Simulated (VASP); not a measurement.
These are PBEsol GGA, VASP's PBE PAW potentials (set 64) (plane waves; VASP 6.6.1) values and carry that method's errors. Each cell was relaxed at this level.

Question: Which of these has an unstable (imaginary) mode at Γ?
A. CsSnI3, Pm-3m (221)
B. Al3Sc, Pm-3m (221)
C. TlF, Pbcm (57)
D. TcN, P6_3/mmc (194)

Answer: D, TcN, P6_3/mmc (194). Its optical Γ-point modes are 174i, 99 (×2), 279, 448 (×2), 509 (×2), 643 cm⁻¹.
